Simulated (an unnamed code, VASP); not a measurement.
# TaMoSeS3 (an interface model) in VASP and in the unnamed code

```
S Ta Mo Se
1.0
     3.23560    0.00000    0.00000
    -1.61780    2.80211    0.00000
     0.00000    0.00000   24.52000
S Ta Mo Se
3 1 1 1
Cartesian
  1.6178 0.9340 7.3944
  1.6178 0.9340 10.5457
  1.6178 0.9340 13.9190
  0.0000 1.8681 8.9753
  0.0000 1.8681 15.4259
  1.6178 0.9340 17.1097
```

Alike in both runs: functional PBEsol; dispersion D4; k mesh 12 × 12 × 1; occupations gaussian, width 0.04 eV; no spin polarisation.

The unnamed code relaxed the structure, and its values are those at the end. VASP's run is a single point on that final structure, the one shown.

```csv
,VASP,unnamed code
version,VASP 6.6.1,unnamed code
potentials or method,"VASP PAW PBE potentials, release 64 (S, Ta_pv, Mo_sv, Se)","scalar-relativistic, plane waves, PAW"
plane-wave cutoff (eV),520,420
valence electrons in the cell,49,61
```

|  | VASP | unnamed code | unnamed code less VASP |
| --- | --- | --- | --- |
| gap on the k mesh at the Fermi level (eV) | none | none | - |
| rms of the force components (eV/Å) | 0.017 | 0.002 | -0.0150 |

A gap of «none» marks a metal or a gap that the smearing closes. The two sets of potentials don't hold the same shells in valence. The unnamed code warned: «pseudo_functional_mismatch».

Caveats: the PAW data sets were made with another functional, which shifts forces and pressure a little (VASP). Spin-orbit coupling is left out, which matters for the levels of Ta.

Time and hardware:

|  | VASP | unnamed code |
| --- | --- | --- |
| wall time | not given | 18 s |
| run on | 1 core | 2 threads |
| processor | AMD EPYC 9R45 (Zen 5) | AMD EPYC 9R45 (Zen 5) |
| launch command | `mpirun -np 1 vasp_std > vasp.out` | `dft run input.yaml --threads 2 --pin off --max-ram 5120MiB --backend cpu --events-out ev --progress --plain --runs-dir out` |

Each run was timed once on a shared host, so it is rough. The unnamed code's time covers its whole relaxation, of 4 steps. The unnamed code was a development build. These times show the scale of the cost.
